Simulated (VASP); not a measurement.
Computed with PBEsol GGA, VASP's PBE PAW potentials (set 64) (plane waves; VASP 6.6.1).

VASP input:

**KPOINTS**
```
Regular mesh
0
G
10 10 5
```

File POSCAR:
```
Te
1
    1.7502679976    -3.0314907869     0.0000000000
    1.7502679976     3.0314907869    -0.0000000000
   -0.0000000000    -0.0000000000     6.5509697464
Te
3
Direct
  0.9999999728   0.3338806667   0.6666670000
  0.6661193605   0.6661193605   0.0000000000
  0.3338806667   0.9999999728   0.3333330000
```

### INCAR
```
# general
SYSTEM  = Te
PREC    = Accurate
ENCUT   = 500   # plane-wave cut-off (eV)
LREAL   = .FALSE.   # projection in real space or not
LASPH   = .TRUE.   # aspherical one-centre terms

# electronic loop
EDIFF   = 1E-6   # SCF stop (eV)
NELM    = 100
ALGO    = Normal   # blocked Davidson
LMAXMIX = 4

# smearing
ISMEAR  = 1
SIGMA   = 0.1

# functional
GGA     = PS

# ions
IBRION  = 2
NSW     = 40   # most ionic steps
ISIF    = 3
EDIFFG  = -0.02
PSTRESS = 200

# output
LWAVE   = .FALSE.
LCHARG  = .FALSE.
```

POTCAR, in this order: Te (PBE.64 set). Program: vasp_std.

Output of the run:

**OSZICAR**
```
       N       E                     dE             d eps       ncg     rms          rms(c)
DAV:   1     0.787675038211E+02    0.78768E+02   -0.68643E+03  3666   0.112E+03
DAV:   2    -0.469883737215E+01   -0.83466E+02   -0.80247E+02  4900   0.167E+02
DAV:   3    -0.924893151925E+01   -0.45501E+01   -0.44775E+01  4461   0.443E+01
DAV:   4    -0.930697332255E+01   -0.58042E-01   -0.57965E-01  4224   0.607E+00
DAV:   5    -0.930797836070E+01   -0.10050E-02   -0.10050E-02  4339   0.858E-01    0.190E+01
DAV:   6    -0.930259143067E+01    0.53869E-02   -0.78034E-04  4212   0.237E-01    0.115E+01
DAV:   7    -0.929950818075E+01    0.30832E-02   -0.11472E-03  4016   0.295E-01    0.596E-02
DAV:   8    -0.929951509032E+01   -0.69096E-05   -0.45338E-05  4610   0.465E-02    0.713E-02
DAV:   9    -0.929951682031E+01   -0.17300E-05   -0.68902E-06  4026   0.200E-02    0.508E-02
DAV:  10    -0.929951404608E+01    0.27742E-05   -0.19759E-07  2318   0.401E-03    0.118E-02
DAV:  11    -0.929951432473E+01   -0.27865E-06   -0.11474E-07  2193   0.231E-03
   1 F= -.62159102E+00 E0= -.62132628E+00  d E =-.621591E+00
       N       E                     dE             d eps       ncg     rms          rms(c)
DAV:   1    -0.930368341977E+01   -0.41694E-02   -0.14377E-02  3796   0.690E-01    0.203E-01
DAV:   2    -0.930361078997E+01    0.72630E-04   -0.37559E-04  3956   0.127E-01    0.386E-02
DAV:   3    -0.930357330112E+01    0.37489E-04   -0.24421E-05  4126   0.315E-02    0.203E-02
DAV:   4    -0.930356082561E+01    0.12476E-04   -0.21322E-05  3996   0.273E-02    0.269E-03
DAV:   5    -0.930356090657E+01   -0.80961E-07   -0.94639E-07  2175   0.647E-03
   2 F= -.62178226E+00 E0= -.62158945E+00  d E =-.191244E-03
       N       E                     dE             d eps       ncg     rms          rms(c)
DAV:   1    -0.930265737526E+01    0.90345E-03   -0.85570E-04  3796   0.168E-01    0.475E-02
DAV:   2    -0.930265355591E+01    0.38194E-05   -0.22358E-05  4016   0.309E-02    0.935E-03
DAV:   3    -0.930265170468E+01    0.18512E-05   -0.12769E-06  2466   0.749E-03    0.511E-03
DAV:   4    -0.930265127045E+01    0.43423E-06   -0.14903E-06  2061   0.770E-03
   3 F= -.62180579E+00 E0= -.62160379E+00  d E =-.214766E-03
       N       E                     dE             d eps       ncg     rms          rms(c)
DAV:   1    -0.928097847504E+01    0.21673E-01   -0.74676E-03  3846   0.463E-01    0.896E-02
DAV:   2    -0.928081648094E+01    0.16199E-03   -0.23121E-04  3751   0.105E-01    0.529E-02
DAV:   3    -0.928074914255E+01    0.67338E-04   -0.74818E-05  3926   0.471E-02    0.290E-02
DAV:   4    -0.928073863205E+01    0.10511E-04   -0.18065E-05  4211   0.223E-02    0.500E-02
DAV:   5    -0.928073769464E+01    0.93740E-06   -0.10061E-06  2088   0.665E-03
   4 F= -.62177446E+00 E0= -.62159752E+00  d E =0.313296E-04
       N       E                     dE             d eps       ncg     rms          rms(c)
DAV:   1    -0.929374104360E+01   -0.13002E-01   -0.25889E-03  3846   0.272E-01    0.522E-02
DAV:   2    -0.929368382911E+01    0.57214E-04   -0.81160E-05  3741   0.626E-02    0.315E-02
DAV:   3    -0.929365859224E+01    0.25237E-04   -0.26191E-05  3971   0.279E-02    0.171E-02
DAV:   4    -0.929365412995E+01    0.44623E-05   -0.61245E-06  3861   0.130E-02    0.296E-02
DAV:   5    -0.929365408465E+01    0.45300E-07   -0.33744E-07  1973   0.387E-03
   5 F= -.62183996E+00 E0= -.62165065E+00  d E =-.341715E-04
```

### OUTCAR
```
------------------------ aborting loop because EDIFF is reached ----------------------------------------
  FORCE on cell =-STRESS in cart. coord.  units (eV):
  Direction    XX          YY          ZZ          XY          YZ          ZX
  --------------------------------------------------------------------------------------
  Total        8.6762276      8.6745645      8.6687489      0.0000000      0.0005249      0.0000000
  in kB      200.1017893    200.0634336    199.9293070      0.0000000      0.0121049      0.0000000
  external PRESSURE =       0.0315100 kB  Pullay stress =     200.0000000 kB
  volume of cell :       69.47
      direct lattice vectors                 reciprocal lattice vectors
     1.747979848 -3.027521652 -0.000041623     0.286044488 -0.165151585  0.000002264
     1.747979848  3.027521652  0.000041623     0.286044488  0.165151585 -0.000002264
     0.000000000  0.000089991  6.563520899     0.000000000 -0.000002095  0.152357251
 POSITION                                       TOTAL-FORCE (eV/Angst)
 -----------------------------------------------------------------------------------
      2.33139     -2.01699      4.37565        -0.002753     -0.004768     -0.000008
      2.32914      0.00000      0.00000         0.005506      0.000000      0.000000
      2.33139      2.01708      2.18787        -0.002753      0.004768      0.000008
 -----------------------------------------------------------------------------------
    total drift:                               -0.000000      0.000000      0.000000
  FREE ENERGIE OF THE ION-ELECTRON SYSTEM (eV)
  ---------------------------------------------------
  free  energy   TOTEN  =        -9.2936540846 eV

  energy  without entropy=       -9.2930861738  energy(sigma->0) =       -9.29346478
  enthalpy is  TOTEN    =        -0.6218399579 eV   P V=        8.6718141267

 reached required accuracy - stopping structural energy minimisation
```
(Selected blocks of OUTCAR.)

### CONTCAR
```
Te
   1.00000000000000
     1.7479798479495563   -3.0275216523397193   -0.0000416225819310
     1.7479798479495563    3.0275216523397193    0.0000416225819310
     0.0000000000000000    0.0000899905292595    6.5635208989247138
  Te
     3
Direct
     0.9999999868480188    0.3337627515696828    0.6666667736553803
     0.6662372615822912    0.6662372615822912    0.0000000000000000
     0.3337627515696828    0.9999999868480188    0.3333332263446197
```

The cell derives from trigonal Te (helical chains), but under this pressure the chains have merged: each atom has six almost equally distant neighbours, and the result is a metal. It is a hypothetical structure here, since real tellurium leaves the trigonal phase at much lower pressure. This run relaxes it under an external pressure of 20 GPa. VASP found and kept only a twofold axis in the starting cell, so distortions that break this axis aren't found.
